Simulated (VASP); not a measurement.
# BaFeO3 (P6_3/mmc) in VASP: further runs

One crystal, BaFeO3, is run at these levels: PBE, PBE+U; tasks: band structure.

All numbers are computed with VASP 6.6.1; they aren't measurements. Logs are shortened: lines on timing, memory, paths and dates and some standing lists are left out, and cuts for length are marked.

## (1) Starting point

It takes space group P6_3/mmc (No. 194, hexagonal). Conventional cell: a = 5.739 Å, b = 5.739 Å, c = 4.822 Å, α = 90.00°, β = 90.00°, γ = 120.00°. Ba (site symmetry -6m2) has 12 O at 2.88 to 3.04 Å as nearest neighbours. Fe (site symmetry -3m) is surrounded by 6 O at 1.90 Å. O (site symmetry mm2) is surrounded by 2 Fe at 1.90 Å.

The cell was built by a generator and needn't be a form met in nature.

## (2) Band structure, PBE, collinear spin, ferromagnetic start

The input, POSCAR:

```
BaFeO3
1.0
    5.7394610000      0.0000000000      0.0000000000
   -2.8697300000      4.9705190000      0.0000000000
    0.0000000000      0.0000000000      4.8220700000
Ba Fe O
2 2 6
Direct
    0.6666670000      0.3333330000      0.7500000000
    0.3333330000      0.6666670000      0.2500000000
    0.0000000000      0.0000000000      0.0000000000
    0.0000000000      0.0000000000      0.5000000000
    0.8523050000      0.1476950000      0.2500000000
    0.1476950000      0.8523050000      0.7500000000
    0.8523050000      0.7046110000      0.2500000000
    0.1476950000      0.2953890000      0.7500000000
    0.2953890000      0.1476950000      0.2500000000
    0.7046110000      0.8523050000      0.7500000000
```

The input, INCAR.step1:

```
SYSTEM = BaFeO3
  PREC = Accurate
  ENCUT = 520
  EDIFF = 1E-6
  ISMEAR = 0
  SIGMA = 0.1
  LREAL = .FALSE.
  LASPH = .TRUE.
  NELM = 100
  ALGO = Normal
  ISIF = 2
  LWAVE = .FALSE.
  LCHARG = .TRUE.
  ISPIN = 2
  MAGMOM = 0.01 0.01 1.69 1.69 0.07 0.07 0.07 0.07 0.07 0.07
  LORBIT = 11
  LMAXMIX = 4
  GGA = PE
  NBANDS = 51
  KPAR = 4
```

The input, KPOINTS.step1:

```
regular mesh
0
G
  6 6 6
  0 0 0
```

The input, INCAR.step2:

```
SYSTEM = BaFeO3
  PREC = Accurate
  ENCUT = 520
  EDIFF = 1E-6
  ISMEAR = 0
  SIGMA = 0.05
  LREAL = .FALSE.
  LASPH = .TRUE.
  NELM = 100
  ALGO = Normal
  ISIF = 2
  LWAVE = .FALSE.
  LCHARG = .FALSE.
  ISPIN = 2
  MAGMOM = 0.01 0.01 1.69 1.69 0.07 0.07 0.07 0.07 0.07 0.07
  LORBIT = 11
  LMAXMIX = 4
  GGA = PE
  NBANDS = 51
  KPAR = 4
  ICHARG = 11
```

The input, KPOINTS.step2:

```
path GMKGALHA,LM,KH
15
line-mode
reciprocal
 0.0000000000  0.0000000000  0.0000000000  G
 0.5000000000  0.0000000000  0.0000000000  M

 0.5000000000  0.0000000000  0.0000000000  M
 0.3333333333  0.3333333333  0.0000000000  K

 0.3333333333  0.3333333333  0.0000000000  K
 0.0000000000  0.0000000000  0.0000000000  G

 0.0000000000  0.0000000000  0.0000000000  G
 0.0000000000  0.0000000000  0.5000000000  A

 0.0000000000  0.0000000000  0.5000000000  A
 0.5000000000  0.0000000000  0.5000000000  L

 0.5000000000  0.0000000000  0.5000000000  L
 0.3333333333  0.3333333333  0.5000000000  H

 0.3333333333  0.3333333333  0.5000000000  H
 0.0000000000  0.0000000000  0.5000000000  A

 0.5000000000  0.0000000000  0.5000000000  L
 0.5000000000  0.0000000000  0.0000000000  M

 0.3333333333  0.3333333333  0.0000000000  K
 0.3333333333  0.3333333333  0.5000000000  H
```

Potentials or basis: VASP PAW PBE potentials, release 64 (Ba_sv, Fe, O).

On the command line:

```bash
> cat potpaw_PBE.64/Ba_sv/POTCAR potpaw_PBE.64/Fe/POTCAR potpaw_PBE.64/O/POTCAR > POTCAR
> cp INCAR.step1 INCAR
> cp KPOINTS.step1 KPOINTS
> mpirun -np 4 vasp_std > vasp.out
> cp INCAR.step2 INCAR
> cp KPOINTS.step2 KPOINTS
> mpirun -np 4 vasp_std > vasp.out
```

OUTCAR:

```text
SYSTEM = BaFeO3
   PREC = Accurate
   ENCUT = 520
   EDIFF = 1E-6
   ISMEAR = 0
   LREAL = .FALSE.
   LASPH = .TRUE.
   NELM = 100
   ISIF = 2
   ISPIN = 2
   LORBIT = 11
   GGA = PE
   ICHARG = 11

 ion  position               nearest neighbor table
   1  0.667  0.333  0.750-  10 2.88  10 2.88   8 2.88   8 2.88   6 2.88   6 2.88   5 3.04   5 3.04
                             7 3.04   7 3.04   9 3.04   9 3.04   3 3.53   4 3.53   3 3.53   4 3.53
   2  0.333  0.667  0.250-   9 2.88   9 2.88   7 2.88   7 2.88   5 2.88   5 2.88   6 3.04   6 3.04
                             8 3.04   8 3.04  10 3.04  10 3.04   3 3.53   4 3.53   3 3.53   4 3.53
   3  0.000  0.000  0.000-   7 1.90   8 1.90   9 1.90  10 1.90   5 1.90   6 1.90   4 2.41   4 2.41
                             1 3.53   2 3.53   2 3.53   1 3.53   1 3.53   2 3.53
   4  0.000  0.000  0.500-   7 1.90   8 1.90   9 1.90  10 1.90   5 1.90   6 1.90   3 2.41   3 2.41
                             1 3.53   2 3.53   2 3.53   1 3.53   1 3.53   2 3.53
   5  0.852  0.148  0.250-   3 1.90   4 1.90   2 2.88   2 2.88   1 3.04   1 3.04
   6  0.148  0.852  0.750-   3 1.90   4 1.90   1 2.88   1 2.88   2 3.04   2 3.04
   7  0.852  0.705  0.250-   3 1.90   4 1.90   2 2.88   2 2.88   1 3.04   1 3.04
   8  0.148  0.295  0.750-   3 1.90   4 1.90   1 2.88   1 2.88   2 3.04   2 3.04
   9  0.295  0.148  0.250-   3 1.90   4 1.90   2 2.88   2 2.88   1 3.04   1 3.04
  10  0.705  0.852  0.750-   3 1.90   4 1.90   1 2.88   1 2.88   2 3.04   2 3.04

  LATTYP: Found a hexagonal cell.
 ALAT       =     5.7394610000
 C/A-ratio  =     0.8401607747

  Lattice vectors:

 A1 = (   5.7394610000,   0.0000000000,   0.0000000000)
 A2 = (  -2.8697300000,   4.9705190000,   0.0000000000)
 A3 = (   0.0000000000,   0.0000000000,   4.8220700000)

Analysis of symmetry for initial positions (statically):
=====================================================================
 Subroutine PRICEL returns:
 Original cell was already a primitive cell.

 Routine SETGRP: Setting up the symmetry group for a
 hexagonal supercell.

 Subroutine GETGRP returns: Found 24 space group operations
 (whereof 12 operations were pure point group operations)
 out of a pool of 24 trial point group operations.

The static configuration has the point symmetry D_3d.
 The point group associated with its full space group is D_6h.

Analysis of symmetry for dynamics (positions and initial velocities):
=====================================================================
 Subroutine PRICEL returns:
 Original cell was already a primitive cell.

 Routine SETGRP: Setting up the symmetry group for a
 hexagonal supercell.

 Subroutine GETGRP returns: Found 24 space group operations
 (whereof 12 operations were pure point group operations)
 out of a pool of 24 trial point group operations.

[... 182 lines left out ...]

 k-point     1 :       0.0000    0.0000    0.0000
  band No.  band energies     occupation
      1     -23.3315      1.00000
      2     -23.1741      1.00000
      3     -15.6907      1.00000
      4     -14.5307      1.00000
      5     -14.3650      1.00000
      6     -14.3650      1.00000
[... 1213 lines left out ...]
     47       9.6500      0.00000
     48       9.7988      0.00000

 [... further k-points ...]

 spin component 2

 k-point     1 :       0.0000    0.0000    0.0000
  band No.  band energies     occupation
      1     -23.3243      1.00000
      2     -23.1681      1.00000
      3     -15.5572      1.00000
      4     -14.4014      1.00000
      5     -14.2352      1.00000
      6     -14.2352      1.00000
[... 1213 lines left out ...]
     47       9.7358      0.00000
     48       9.8167      0.00000

 [... further k-points ...]

 [bands above 48 left out]

------------------------ aborting loop because EDIFF is reached ----------------------------------------

  FORCE on cell =-STRESS in cart. coord.  units (eV):
  Direction    XX          YY          ZZ          XY          YZ          ZX
  --------------------------------------------------------------------------------------
  -------------------------------------------------------------------------------------
  Total        1.6993816      1.6993816      1.2993117      0.0000002      0.0000000      0.0000000
  in kB       19.7922485     19.7922483     15.1327403      0.0000020      0.0000000      0.0000000
  external PRESSURE =      18.2390790 kB  Pullay stress =       0.0000000 kB

 VOLUME and BASIS-vectors are now :
 -----------------------------------------------------------------------------
  energy-cutoff  :      520.00
  volume of cell :      137.56
      direct lattice vectors                 reciprocal lattice vectors
     5.739461000  0.000000000  0.000000000     0.174232389  0.100593100  0.000000000
    -2.869730000  4.970519000  0.000000000     0.000000000  0.201186234  0.000000000
     0.000000000  0.000000000  4.822070000     0.000000000  0.000000000  0.207379818

 POSITION                                       TOTAL-FORCE (eV/Angst)
 -----------------------------------------------------------------------------------
      2.86973      1.65684      3.61655         0.000000     -0.000000     -0.000000
     -0.00000      3.31368      1.20552         0.000000      0.000000     -0.000000
      0.00000      0.00000      0.00000         0.000000      0.000000     -0.000000
      0.00000      0.00000      2.41104         0.000000      0.000000     -0.000000
      4.46793      0.73412      1.20552         0.080162     -0.046282      0.000000
     -1.59820      4.23640      3.61655        -0.080162      0.046282      0.000000
      2.86973      3.50228      1.20552         0.000000      0.092564     -0.000000
      0.00000      1.46824      3.61655        -0.000000     -0.092564     -0.000000
      1.27153      0.73412      1.20552        -0.080162     -0.046282     -0.000000
      1.59820      4.23640      3.61655         0.080162      0.046282      0.000000
 -----------------------------------------------------------------------------------
    total drift:                               -0.003913      0.002259     -0.000001

  FREE ENERGIE OF THE ION-ELECTRON SYSTEM (eV)
  ---------------------------------------------------
  free  energy   TOTEN  =       -69.8084199108 eV

  energy  without entropy=      -69.8017607192  energy(sigma->0) =      -69.80509032

 total charge

# of ion       s       p       d       tot
------------------------------------------
    1        1.995   5.633   0.219   7.847
    2        1.995   5.633   0.219   7.847
    3        0.470   0.793   6.221   7.485
    4        0.470   0.793   6.221   7.485
    5        1.570   3.403   0.000   4.974
    6        1.570   3.403   0.000   4.974
    7        1.570   3.403   0.000   4.974
    8        1.570   3.403   0.000   4.974
    9        1.570   3.403   0.000   4.974
   10        1.570   3.403   0.000   4.974
--------------------------------------------------
tot         14.353  33.272  12.881  60.506

 magnetization (x)

# of ion       s       p       d       tot
------------------------------------------
    1        0.001   0.005   0.003   0.009
    2        0.001   0.005   0.003   0.009
    3        0.005   0.013   1.660   1.678
    4        0.005   0.013   1.660   1.678
    5        0.002   0.073   0.000   0.075
    6        0.002   0.073   0.000   0.075
    7        0.002   0.073   0.000   0.075
    8        0.002   0.073   0.000   0.075
    9        0.002   0.073   0.000   0.075
   10        0.002   0.073   0.000   0.075
--------------------------------------------------
tot          0.023   0.473   3.326   3.822
```

OSZICAR.step1:

```text
N       E                     dE             d eps       ncg     rms          rms(c)
DAV:   1     0.813500100704E+03    0.81350E+03   -0.32706E+04  5712   0.144E+03
DAV:   2     0.260944157528E+02   -0.78741E+03   -0.71803E+03  6116   0.389E+02
DAV:   3    -0.847769000586E+02   -0.11087E+03   -0.10707E+03  6957   0.167E+02
DAV:   4    -0.904379208049E+02   -0.56610E+01   -0.55992E+01  8399   0.362E+01
DAV:   5    -0.906579185201E+02   -0.22000E+00   -0.21954E+00  8600   0.613E+00    0.430E+01
DAV:   6    -0.108128640128E+03   -0.17471E+02   -0.16334E+02  8038   0.122E+02    0.874E+01
DAV:   7    -0.691978712817E+02    0.38931E+02   -0.68233E+01  7215   0.127E+02    0.112E+01
DAV:   8    -0.699135083697E+02   -0.71564E+00   -0.95021E+00  8133   0.175E+01    0.579E+00
DAV:   9    -0.699611975317E+02   -0.47689E-01   -0.49250E-01  8545   0.526E+00    0.375E+00
DAV:  10    -0.699941980571E+02   -0.33001E-01   -0.78271E-02  7997   0.206E+00    0.163E+00
DAV:  11    -0.699949892043E+02   -0.79115E-03   -0.22116E-02  7943   0.121E+00    0.699E-01
DAV:  12    -0.699972094733E+02   -0.22203E-02   -0.35914E-03  7736   0.360E-01    0.232E-01
DAV:  13    -0.699976811953E+02   -0.47172E-03   -0.51368E-04  8421   0.206E-01    0.125E-01
DAV:  14    -0.699977611394E+02   -0.79944E-04   -0.27657E-04  7797   0.225E-01    0.574E-02
DAV:  15    -0.699978071573E+02   -0.46018E-04   -0.46776E-05  8749   0.494E-02    0.330E-02
DAV:  16    -0.699978211537E+02   -0.13996E-04   -0.13925E-05  7906   0.236E-02    0.134E-02
DAV:  17    -0.699978216755E+02   -0.52175E-06   -0.23784E-06  5938   0.208E-02
   1 F= -.69997822E+02 E0= -.69986746E+02  d E =-.221504E-01  mag=     4.0001
```

It took 3.5 min on 4 MPI ranks of Intel Xeon 6975P-C (Granite Rapids), shared host; peak memory 1.3 GiB.

What came out:

```yaml
Band_gap_along_the_path: none (metal or under the smearing width)
Net_moment: 4.00 μB per cell
```

Levels at the corners of the path, in eV from the Fermi level:
Spin up:
```csv
point,band 35,band 36,band 37,band 38,band 39,band 40,band 41,band 42
Γ,-1.37,-0.83,-0.65,-0.65,1.12,1.12,2.08,2.08
M,-1.69,-1.03,-0.87,-0.66,1.35,1.38,1.46,2.06
M,-1.69,-1.03,-0.87,-0.66,1.35,1.38,1.46,2.06
K,-1.70,-0.88,-0.87,-0.87,1.44,1.44,1.67,1.67
K,-1.70,-0.88,-0.87,-0.87,1.44,1.44,1.67,1.67
Γ,-1.37,-0.83,-0.65,-0.65,1.12,1.12,2.08,2.08
Γ,-1.37,-0.83,-0.65,-0.65,1.12,1.12,2.08,2.08
A,-1.11,-1.11,-1.11,-1.11,1.48,1.48,1.48,1.48
A,-1.11,-1.11,-1.11,-1.11,1.48,1.48,1.48,1.48
L,-1.17,-1.17,-1.06,-1.06,1.27,1.27,1.50,1.50
L,-1.17,-1.17,-1.06,-1.06,1.27,1.27,1.50,1.50
H,-1.23,-1.23,-1.06,-1.06,1.34,1.34,1.42,1.42
H,-1.23,-1.23,-1.06,-1.06,1.34,1.34,1.42,1.42
A,-1.11,-1.11,-1.11,-1.11,1.48,1.48,1.48,1.48
L,-1.17,-1.17,-1.06,-1.06,1.27,1.27,1.50,1.50
M,-1.69,-1.03,-0.87,-0.66,1.35,1.38,1.46,2.06
K,-1.70,-0.88,-0.87,-0.87,1.44,1.44,1.67,1.67
H,-1.23,-1.23,-1.06,-1.06,1.34,1.34,1.42,1.42
```
Spin down:
```tsv
point	band 33	band 34	band 35	band 36	band 37	band 38
Γ	-1.03	-0.44	-0.44	0.75	0.75	1.33
M	-0.86	-0.41	-0.39	0.57	0.85	1.30
M	-0.86	-0.41	-0.39	0.57	0.85	1.30
K	-0.78	-0.39	-0.39	0.69	0.69	1.29
K	-0.78	-0.39	-0.39	0.69	0.69	1.29
Γ	-1.03	-0.44	-0.44	0.75	0.75	1.33
Γ	-1.03	-0.44	-0.44	0.75	0.75	1.33
A	0.31	0.31	0.34	0.34	0.34	0.34
A	0.31	0.31	0.34	0.34	0.34	0.34
L	0.15	0.15	0.36	0.36	0.48	0.48
L	0.15	0.15	0.36	0.36	0.48	0.48
H	0.19	0.19	0.32	0.32	0.47	0.47
H	0.19	0.19	0.32	0.32	0.47	0.47
A	0.31	0.31	0.34	0.34	0.34	0.34
L	0.15	0.15	0.36	0.36	0.48	0.48
M	-0.86	-0.41	-0.39	0.57	0.85	1.30
K	-0.78	-0.39	-0.39	0.69	0.69	1.29
H	0.19	0.19	0.32	0.32	0.47	0.47
```

Caveat: the log is that of the step along the path at fixed density, whose energy, stress, charges and moments have no meaning; spin-orbit coupling is left out, which moves the levels of the heavy elements; semilocal functionals often make such compounds metallic where correlation or magnetic order opens a gap, which also shifts bond lengths; only a ferromagnetic start was run, and an antiferromagnetic order may lie lower in energy.

## (3) Band structure, PBE+U, collinear spin, ferromagnetic start

POSCAR is that of step 2.

INCAR.step1: that of step 2 with these lines changed.

```diff
@@ -17,2 +17,8 @@
   LMAXMIX = 4
+  LDAU = .TRUE.
+  LDAUTYPE = 2
+  LDAUL = -1 2 -1
+  LDAUU = 0 4 0
+  LDAUJ = 0 0 0
+  LDAUPRINT = 1
   GGA = PE
```

KPOINTS.step1 is that of step 2.

INCAR.step2: that of step 2 with these lines changed.

```diff
@@ -17,2 +17,8 @@
   LMAXMIX = 4
+  LDAU = .TRUE.
+  LDAUTYPE = 2
+  LDAUL = -1 2 -1
+  LDAUU = 0 4 0
+  LDAUJ = 0 0 0
+  LDAUPRINT = 1
   GGA = PE
```

KPOINTS.step2 is that of step 2.

Potentials or basis: VASP PAW PBE potentials, release 64 (Ba_sv, Fe, O).

On the command line:

```bash
> cat potpaw_PBE.64/Ba_sv/POTCAR potpaw_PBE.64/Fe/POTCAR potpaw_PBE.64/O/POTCAR > POTCAR
> cp INCAR.step1 INCAR
> cp KPOINTS.step1 KPOINTS
> mpirun -np 4 vasp_std > vasp.out
> cp INCAR.step2 INCAR
> cp KPOINTS.step2 KPOINTS
> mpirun -np 4 vasp_std > vasp.out
```

Run time: 3.5 min. Hardware: 4 MPI ranks of Intel Xeon 6975P-C (Granite Rapids), shared host; peak memory 1.3 GiB.

Results (log left out):

- Band gap on the k mesh: 1.42 eV, direct
- Band gap along the path: 1.42 eV, direct
- Net moment: 4.00 μB per cell

Levels at the corners of the path, in eV from the valence-band top:
Spin up:
```tsv
point	band 36	band 37	band 38	band 39	band 40	band 41
Γ	-0.77	-0.77	-0.48	1.42	1.42	2.47
M	-0.90	-0.87	-0.73	1.69	1.69	1.79
M	-0.90	-0.87	-0.73	1.69	1.69	1.79
K	-1.13	-0.90	-0.82	1.77	1.77	2.04
K	-1.13	-0.90	-0.82	1.77	1.77	2.04
Γ	-0.77	-0.77	-0.48	1.42	1.42	2.47
Γ	-0.77	-0.77	-0.48	1.42	1.42	2.47
A	-0.67	-0.67	-0.67	1.85	1.85	1.85
A	-0.67	-0.67	-0.67	1.85	1.85	1.85
L	-0.88	-0.82	-0.82	1.62	1.62	1.88
L	-0.88	-0.82	-0.82	1.62	1.62	1.88
H	-0.95	-0.85	-0.85	1.70	1.70	1.77
H	-0.95	-0.85	-0.85	1.70	1.70	1.77
A	-0.67	-0.67	-0.67	1.85	1.85	1.85
L	-0.88	-0.82	-0.82	1.62	1.62	1.88
M	-0.90	-0.87	-0.73	1.69	1.69	1.79
K	-1.13	-0.90	-0.82	1.77	1.77	2.04
H	-0.95	-0.85	-0.85	1.70	1.70	1.77
```
Spin down:
| point | band 32 | band 33 | band 34 | band 35 | band 36 | band 37 |
| --- | --- | --- | --- | --- | --- | --- |
| Γ | -0.85 | -0.34 | 0.00 | 2.01 | 2.01 | 2.33 |
| M | -0.95 | -0.65 | -0.04 | 2.07 | 2.09 | 2.14 |
| M | -0.95 | -0.65 | -0.04 | 2.07 | 2.09 | 2.14 |
| K | -1.07 | -0.69 | -0.05 | 2.09 | 2.09 | 2.25 |
| K | -1.07 | -0.69 | -0.05 | 2.09 | 2.09 | 2.25 |
| Γ | -0.85 | -0.34 | 0.00 | 2.01 | 2.01 | 2.33 |
| Γ | -0.85 | -0.34 | 0.00 | 2.01 | 2.01 | 2.33 |
| A | -0.80 | -0.47 | -0.47 | 2.13 | 2.13 | 2.13 |
| A | -0.80 | -0.47 | -0.47 | 2.13 | 2.13 | 2.13 |
| L | -1.01 | -0.31 | -0.31 | 1.97 | 1.97 | 2.05 |
| L | -1.01 | -0.31 | -0.31 | 1.97 | 1.97 | 2.05 |
| H | -1.21 | -0.27 | -0.27 | 1.84 | 1.84 | 2.14 |
| H | -1.21 | -0.27 | -0.27 | 1.84 | 1.84 | 2.14 |
| A | -0.80 | -0.47 | -0.47 | 2.13 | 2.13 | 2.13 |
| L | -1.01 | -0.31 | -0.31 | 1.97 | 1.97 | 2.05 |
| M | -0.95 | -0.65 | -0.04 | 2.07 | 2.09 | 2.14 |
| K | -1.07 | -0.69 | -0.05 | 2.09 | 2.09 | 2.25 |
| H | -1.21 | -0.27 | -0.27 | 1.84 | 1.84 | 2.14 |

Caveat: the log is that of the step along the path at fixed density, whose energy, stress, charges and moments have no meaning; spin-orbit coupling is left out, which moves the levels of the heavy elements; only a ferromagnetic start was run, and an antiferromagnetic order may lie lower in energy. The state reached can hang on the start; a lower one may exist.
